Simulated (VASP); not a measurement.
## Which native defect does SnF3 form most easily?

Which native defect is cheapest in SnF3, and how does that change with the growth condition? The start is a cell from a database of measured crystal structures.

Method: PBEsol; plane waves and PAW (Sn, F), in the first sound run; inputs show where later runs differ, in VASP 6.6.1.

The database entry behind the starting cell lists a temperature of 497 K, so it need not match the best structure at ambient conditions.

## (1) The host crystal

The structure is cubic, space group Fm-3m (No. 225). The conventional cell has a = 8.321 Å, b = 8.321 Å, c = 8.321 Å, α = 90.00°, β = 90.00°, γ = 90.00°. Nearest to Sn lie 6 F at 1.86 Å. Nearest to Sn lie 6 F at 2.30 Å. Nearest to F lie 2 Sn at 1.86 to 2.30 Å. Farther neighbours and most contacts between anions are not listed.

As a file:

```cif
data_structure
_symmetry_space_group_name_H-M 'P 1'
_symmetry_Int_Tables_number 1
_cell_length_a 5.8838
_cell_length_b 5.8838
_cell_length_c 5.8838
_cell_angle_alpha 60.000
_cell_angle_beta 60.000
_cell_angle_gamma 60.000
_cell_volume 144.03
loop_
_atom_site_label
_atom_site_type_symbol
_atom_site_fract_x
_atom_site_fract_y
_atom_site_fract_z
_atom_site_occupancy
Sn1 Sn 0.50000 0.50000 0.50000 1
Sn2 Sn 0.00000 0.00000 0.00000 1
F3 F 0.72400 0.72400 0.27600 1
F4 F 0.27600 0.27600 0.72400 1
F5 F 0.72400 0.27600 0.72400 1
F6 F 0.27600 0.72400 0.72400 1
F7 F 0.27600 0.72400 0.27600 1
F8 F 0.72400 0.27600 0.27600 1
```

## (2) The host at zero pressure

The later steps need the crystal at this functional's own lattice; a raised cutoff keeps the stress reliable while the cell changes.

File INCAR:

```
SYSTEM = SnF3
PREC = Accurate
ENCUT = 520
EDIFF = 1E-06
NELM = 120
ISMEAR = 0
SIGMA = 0.05
LREAL = .FALSE.
ALGO = Normal
GGA = PS
NBANDS = 33
LORBIT = 11
LWAVE = .FALSE.
LCHARG = .FALSE.
KPAR = 8
IBRION = 2
NSW = 40
ISIF = 3
EDIFFG = -0.02
POTIM = 0.4
```

File POSCAR:

```
SnF3
1.0
    0.0000000000      4.1605000000      4.1605000000
    4.1605000000      0.0000000000      4.1605000000
    4.1605000000      4.1605000000      0.0000000000
Sn F
2 6
Direct
    0.5000000000      0.5000000000      0.5000000000
    0.0000000000      0.0000000000      0.0000000000
    0.7240000000      0.7240000000      0.2760000000
    0.2760000000      0.2760000000      0.7240000000
    0.7240000000      0.2760000000      0.7240000000
    0.2760000000      0.7240000000      0.7240000000
    0.2760000000      0.7240000000      0.2760000000
    0.7240000000      0.2760000000      0.2760000000
```

File KPOINTS:

```
Automatic mesh
0
Gamma
4 4 4
0 0 0
```

The projector-augmented-wave data sets are Sn and F (PBE family, release 64).

Run with:

```bash
mpirun -np 8 vasp_std
```

Output:

```text
[banner, memory and clock lines left out]
running    8 mpi-ranks, on    1 nodes
 distrk:  each k-point on    1 cores,    8 groups
 distr:  one band on    1 cores,    1 groups

 POSCAR found type information on POSCAR SnF
 POSCAR found :  2 types and       8 ions
|                                                                             |
|           W    W    AA    RRRRR   N    N  II  N    N   GGGG   !!!           |
|           W    W   A  A   R    R  NN   N  II  NN   N  G    G  !!!           |
|           W    W  A    A  R    R  N N  N  II  N N  N  G       !!!           |
|           W WW W  AAAAAA  RRRRR   N  N N  II  N  N N  G  GGG   !            |
|           WW  WW  A    A  R   R   N   NN  II  N   NN  G    G                |
|           W    W  A    A  R    R  N    N  II  N    N   GGGG   !!!           |
|                                                                             |
|     For optimal performance we recommend to set                             |
|       NCORE = 2 up to number-of-cores-per-socket                            |
|     NCORE specifies how many cores store one orbital (NPAR=cpu/NCORE).      |
|     This setting can greatly improve the performance of VASP for DFT.       |
|     The default, NCORE=1 might be grossly inefficient on modern             |
|     multi-core architectures or massively parallel machines. Do your        |
|     Unfortunately you need to use the default for GW and RPA                |
|     calculations (for HF NCORE is supported but not extensively tested      |
|     yet).                                                                   |
|                                                                             |

|                                                                             |
|               ----> ADVICE to this user running VASP <----                  |
|                                                                             |
|     You enforced a specific xc type in the INCAR file but a different       |
|     [... a line on the potential file left out ...]
|     I HOPE YOU KNOW WHAT YOU ARE DOING!                                     |
|                                                                             |

 LDA part: xc-table for (Slater+PW92), standard interpolation
 POSCAR, INCAR and KPOINTS ok, starting setup
 FFT: planning ... GRIDC
 FFT: planning ... GRID_SOFT
 FFT: planning ... GRID
 WAVECAR not read
 entering main loop
       N       E                     dE             d eps       ncg     rms          rms(c)
DAV:   1     0.354573166107E+03    0.35457E+03   -0.25910E+04   536   0.135E+03
DAV:   2    -0.179214598007E+02   -0.37249E+03   -0.36173E+03   658   0.326E+02
DAV:   3    -0.424742842610E+02   -0.24553E+02   -0.24410E+02   662   0.871E+01
DAV:   4    -0.427183397246E+02   -0.24406E+00   -0.24388E+00   591   0.987E+00
DAV:   5    -0.427211420645E+02   -0.28023E-02   -0.28006E-02   646   0.996E-01    0.151E+01
DAV:   6    -0.386211820219E+02    0.41000E+01   -0.14498E+01   613   0.231E+01    0.658E+00
DAV:   7    -0.384304137368E+02    0.19077E+00   -0.33482E-01   553   0.304E+00    0.351E+00
DAV:   8    -0.383450556265E+02    0.85358E-01   -0.80704E-02   595   0.211E+00    0.258E-01
DAV:   9    -0.383477931152E+02   -0.27375E-02   -0.65374E-03   567   0.418E-01    0.177E-01
DAV:  10    -0.383489406529E+02   -0.11475E-02   -0.68954E-04   573   0.159E-01    0.309E-02
DAV:  11    -0.383490239846E+02   -0.83332E-04   -0.12822E-04   607   0.592E-02    0.767E-03
DAV:  12    -0.383490277162E+02   -0.37316E-05   -0.49417E-06   615   0.132E-02    0.666E-03
DAV:  13    -0.383490281542E+02   -0.43804E-06   -0.97002E-07   455   0.676E-03
   1 F= -.38349028E+02 E0= -.38349028E+02  d E =-.383490E+02
 curvature:   0.00 expect dE= 0.000E+00 dE for cont linesearch  0.000E+00
 trial: gam= 0.00000 g(F)=  0.187E+01 g(S)=  0.302E+01 ort = 0.000E+00 (trialstep = 0.100E+01)
 search vector abs. value=  0.489E+01
 bond charge predicted
       N       E                     dE             d eps       ncg     rms          rms(c)
DAV:   1    -0.542725368257E+02   -0.15924E+02   -0.85767E+02   557   0.195E+02    0.305E+01
DAV:   2    -0.396859140151E+02    0.14587E+02   -0.47435E+01   642   0.449E+01    0.681E+00
DAV:   3    -0.390929228341E+02    0.59299E+00   -0.27537E+00   577   0.882E+00    0.267E+00
DAV:   4    -0.389250169366E+02    0.16791E+00   -0.27320E-01   587   0.383E+00    0.125E+00
DAV:   5    -0.389027813636E+02    0.22236E-01   -0.10852E-01   602   0.187E+00    0.270E-01
DAV:   6    -0.389028496950E+02   -0.68331E-04   -0.10705E-02   587   0.742E-01    0.131E-01
DAV:   7    -0.389029933306E+02   -0.14364E-03   -0.14940E-03   578   0.212E-01    0.495E-02
DAV:   8    -0.389030173519E+02   -0.24021E-04   -0.94216E-04   585   0.182E-01    0.576E-02
DAV:   9    -0.389029667469E+02    0.50605E-04   -0.33005E-04   566   0.113E-01    0.141E-02
DAV:  10    -0.389029645492E+02    0.21977E-05   -0.15366E-05   595   0.241E-02    0.147E-03
DAV:  11    -0.389029647994E+02   -0.25028E-06   -0.29475E-07   433   0.310E-03
   2 F= -.38902965E+02 E0= -.38902965E+02  d E =-.553937E+00
[...]
3 F= -.39560623E+02 E0= -.39560623E+02  d E =-.121159E+01
[...]
4 F= -.39561188E+02 E0= -.39561188E+02  d E =-.121216E+01
[...]
5 F= -.39560966E+02 E0= -.39560966E+02  d E =-.121194E+01
[...]
6 F= -.39562328E+02 E0= -.39562328E+02  d E =-.136154E-02
 trial-energy change:   -0.001362  1 .order   -0.001350   -0.001766   -0.000934
 step:   1.7750(harm=  1.9170)  dis= 0.00480  next Energy=   -39.562789 (dE=-0.182E-02)
 bond charge predicted
       N       E                     dE             d eps       ncg     rms          rms(c)
DAV:   1    -0.395674087227E+02   -0.50806E-02   -0.32861E-01   528   0.406E+00    0.559E-01
DAV:   2    -0.395629985599E+02    0.44102E-02   -0.22070E-02   572   0.963E-01    0.843E-02
DAV:   3    -0.395628943925E+02    0.10417E-03   -0.44899E-04   586   0.131E-01    0.444E-02
DAV:   4    -0.395628562863E+02    0.38106E-04   -0.10171E-04   621   0.661E-02    0.129E-02
DAV:   5    -0.395628546974E+02    0.15889E-05   -0.15494E-05   572   0.230E-02    0.435E-03
DAV:   6    -0.395628542107E+02    0.48672E-06   -0.53887E-07   370   0.570E-03
   7 F= -.39562854E+02 E0= -.39562854E+02  d E =-.188814E-02
 curvature:  -0.92 expect dE=-0.189E-03 dE for cont linesearch -0.112E-04
 trial: gam=-0.11764 g(F)=  0.381E-04 g(S)=  0.166E-03 ort = 0.153E-03 (trialstep = 0.108E+01)
 search vector abs. value=  0.195E-03
 reached required accuracy - stopping structural energy minimisation
```

Wall time 1.9 min (8 MPI ranks of AMD EPYC 7R43, shared host); peak memory 2.8 GiB; 15 min of CPU time.

Lines that name or quote the potential files are left out of all logs, and their timing lines are given in words.

From OUTCAR (step 2):

```text
ion  position               nearest neighbor table
   1  0.500  0.500  0.500-   3 1.86   4 1.86   5 1.86   6 1.86   7 1.86   8 1.86
   2  0.000  0.000  0.000-   3 2.30   4 2.30   5 2.30   6 2.30   7 2.30   8 2.30
   3  0.724  0.724  0.276-   1 1.86   2 2.30
   4  0.276  0.276  0.724-   1 1.86   2 2.30
   5  0.724  0.276  0.724-   1 1.86   2 2.30
   6  0.276  0.724  0.724-   1 1.86   2 2.30
   7  0.276  0.724  0.276-   1 1.86   2 2.30
   8  0.724  0.276  0.276-   1 1.86   2 2.30

  LATTYP: Found a face centered cubic cell.
 ALAT       =     8.3210000000

 Subroutine GETGRP returns: Found 48 space group operations
 (whereof 48 operations were pure point group operations)

The static configuration has the point symmetry O_h .

 Found      8 irreducible k-points:

   k-points           NKPTS =      8   k-points in BZ     NKDIM =      8   number of bands    NBANDS=     33

   dimension x,y,z NGX =    48 NGY =   48 NGZ =   48
   dimension x,y,z NGXF=    96 NGYF=   96 NGZF=   96

   ENCUT  =  520.0 eV  38.22 Ry    6.18 a.u.  10.94 10.94 10.94*2*pi/ulx,y,z

   NELECT =      50.0000    total number of electrons

 k-points in reciprocal lattice and weights: Automatic mesh
   0.00000000  0.00000000  0.00000000       0.016
   0.25000000  0.00000000  0.00000000       0.125
   0.50000000  0.00000000  0.00000000       0.062
   0.25000000  0.25000000  0.00000000       0.094
   0.50000000  0.25000000  0.00000000       0.375
  -0.25000000  0.25000000  0.00000000       0.188
   0.50000000  0.50000000  0.00000000       0.047
  -0.25000000  0.50000000  0.25000000       0.094

 average (electrostatic) potential at core
       1 -49.7479       2 -49.0149       3 -79.7459       4 -79.7459       5 -79.7459
       6 -79.7459       7 -79.7459       8 -79.7459

 E-fermi :  -0.8895

 k-point     1 :       0.0000    0.0000    0.0000
  band No.  band energies     occupation
    ...
     21      -4.3643      2.00000
     22      -3.8730      2.00000
     23      -3.8730      2.00000
     24      -3.8730      2.00000
     25      -3.6290      2.00000
     26       3.6392      0.00000
     27       4.0961      0.00000
     28       4.0961      0.00000
     29       4.0961      0.00000
     30       5.7718      0.00000
    ...

 k-point     2 :       0.2500    0.0000    0.0000
  band No.  band energies     occupation
    ...
     21      -4.3161      2.00000
     22      -3.9660      2.00000
     23      -3.9660      2.00000
     24      -3.9260      2.00000
     25      -2.6135      2.00000
     26       2.2650      0.00000
     27       4.5044      0.00000
     28       4.5045      0.00000
     29       5.2697      0.00000
     30       5.9573      0.00000
    ...

 k-point     3 :       0.5000    0.0000    0.0000
  band No.  band energies     occupation
    ...
     21      -4.2490      2.00000
     22      -4.0563      2.00000
     23      -4.0563      2.00000
     24      -3.9977      2.00000
     25      -1.6933      2.00000
     26       1.3072      0.00000
     27       4.9844      0.00000
     28       4.9844      0.00000
     29       5.6686      0.00000
     30       6.3584      0.00000
    ...

  Total        0.1070479      0.1070479      0.1070479     -0.0000000      0.0000000     -0.0000000
  in kB        1.0647108      1.0647108      1.0647108     -0.0000000      0.0000000     -0.0000000
  external PRESSURE =       1.0647108 kB  Pullay stress =       0.0000000 kB

  energy-cutoff  :      520.00
  volume of cell :      161.09
      direct lattice vectors                 reciprocal lattice vectors
    -0.000000000  4.318594297  4.318594297    -0.115778414  0.115778414  0.115778414
     4.318594297  0.000000000  4.318594297     0.115778414 -0.115778414  0.115778414
     4.318594297  4.318594297  0.000000000     0.115778414  0.115778414 -0.115778414

 POSITION                                       TOTAL-FORCE (eV/Angst)
 -----------------------------------------------------------------------------------
      4.31859      4.31859      4.31859        -0.000000     -0.000000      0.000000
      0.00000      4.31859      4.31859        -0.000000      0.000000     -0.000000
      4.31859      4.31859      6.31066        -0.000000     -0.000000      0.012835
      4.31859      4.31859      2.32653        -0.000000     -0.000000     -0.012835
      4.31859      6.31066      4.31859        -0.000000      0.012835      0.000000
      6.31066      4.31859      4.31859         0.012835     -0.000000      0.000000
      4.31859      2.32653      4.31859        -0.000000     -0.012835     -0.000000
      2.32653      4.31859      4.31859        -0.012835     -0.000000     -0.000000
 -----------------------------------------------------------------------------------
    total drift:                               -0.000000     -0.000000      0.000000

  FREE ENERGIE OF THE ION-ELECTRON SYSTEM (eV)
  ---------------------------------------------------
  free  energy   TOTEN  =       -39.5628542107 eV

  energy  without entropy=      -39.5628542107  energy(sigma->0) =      -39.56285421

 reached required accuracy - stopping structural energy minimisation

 total charge
# of ion       s       p       d       tot
------------------------------------------
    1        1.056   1.650   0.821   3.527
    2        1.714   0.607   0.186   2.507
    3        1.746   4.339   0.000   6.085
    4        1.746   4.339   0.000   6.085
    5        1.746   4.339   0.000   6.085
    6        1.746   4.339   0.000   6.085
    7        1.746   4.339   0.000   6.085
    8        1.746   4.339   0.000   6.085
--------------------------------------------------
tot         13.247  28.289   1.007  42.543

[... 3 further parts left out ...]
```

CONTCAR:

```
SnF3
   1.00000000000000
    -0.0000000000000000    4.3185942969846867    4.3185942969846867
     4.3185942969846867    0.0000000000000000    4.3185942969846867
     4.3185942969846867    4.3185942969846867    0.0000000000000000
  Sn              F
     2     6
Direct
     0.5000000000000000    0.5000000000000000    0.5000000000000000
     1.0000000000000000    0.0000000000000000    0.0000000000000000
     0.7306377813738268    0.7306377813738268    0.2693622186261730
     0.2693622186261730    0.2693622186261730    0.7306377813738268
     0.7306377813738268    0.2693622186261730    0.7306377813738268
     0.2693622186261730    0.7306377813738268    0.7306377813738268
     0.2693622186261730    0.7306377813738268    0.2693622186261730
     0.7306377813738268    0.2693622186261730    0.2693622186261730
```

The gap is read on the k-mesh alone, so it is an upper bound where the band edges lie off the mesh. The PAW data sets were made with PBE, which is usual practice but a small mismatch for other functionals. After so large a change of volume the plane waves of the start cell no longer fit, so the final stress carries a basis-set error. The data set Sn keeps the semicore shell frozen, which is cheaper and a little less accurate. The run keeps the 48 symmetry operations of its start, so it cannot find a distortion of lower symmetry.

Step by step:

```csv
step,energy less that of the first step (eV),largest force (eV/Å),pressure (GPa),volume (Å³)
1,0.0000,2.8392,16.08,144.03
2,-0.5539,1.1758,-8.17,176.31
3,-1.2116,0.1136,-0.08,160.81
4,-1.2122,0.0751,0.17,160.47
5,-1.2119,0.0364,0.40,160.12
6,-1.2133,0.0112,0.25,160.61
7,-1.2138,0.0128,0.11,161.09
```

```csv
"conventional cell, symmetrised",before,after,change
a (Å),8.321,8.637,+3.8 %
b (Å),8.321,8.637,+3.8 %
c (Å),8.321,8.637,+3.8 %
volume (Å³/atom),18.00,20.14,+11.8 %
```

The atoms that moved most (Å, as changes of fractional coordinates times the final cell):

```csv
atom,dx,dy,dz,length
F4,0.000,0.000,-0.057,0.057
F3,0.000,0.000,0.057,0.057
F6,0.057,0.000,0.000,0.057
F5,0.000,0.057,0.000,0.057
F7,0.000,-0.057,0.000,0.057
F8,-0.057,0.000,0.000,0.057
```

The relaxed structure:

```xyz
8
Lattice="0.0000 4.3186 4.3186 4.3186 0.0000 4.3186 4.3186 4.3186 0.0000" Properties=species:S:1:pos:R:3 pbc="T T T"
Sn    4.3186    4.3186    4.3186
Sn    0.0000    0.0000    0.0000
F     4.3186    4.3186    6.3107
F     4.3186    4.3186    2.3265
F     4.3186    6.3107    4.3186
F     6.3107    4.3186    4.3186
F     4.3186    2.3265    4.3186
F     2.3265    4.3186    4.3186
```

This step gave:

* electronic cycles: 55
* electrons: 50
* free energy (TOTEN): -39.56 eV
* Fermi energy: -0.8895 eV
* labelled metallic, from the levels on this mesh: no
* gap on the k-mesh: 2.444 eV
* least direct gap on the k-mesh: 3.000 eV

The run ended after 7 ionic steps, 1.214 eV below its first step, once forces and stress met EDIFFG = -0.02.

(Part 1 of 14 ends here.)

[Lines on the potential files, build, host, timing and source positions are cut from VASP's logs without a mark.]

[Logs are printed without paths, hosts, clocks, repeated set-up lines and the standing remarks that a program may print on its own settings, such as how far it seeks lower states.]

[Hosts, paths, dates, database ids (printed as entryN), source tags and the programs' standing remarks are cut or masked in the printed files.]

[In band tables of VASP the shares of atoms and orbitals are scaled to a sum of 1 inside the atoms' spheres.]

[Runs that stopped without an error message from VASP are left out.]
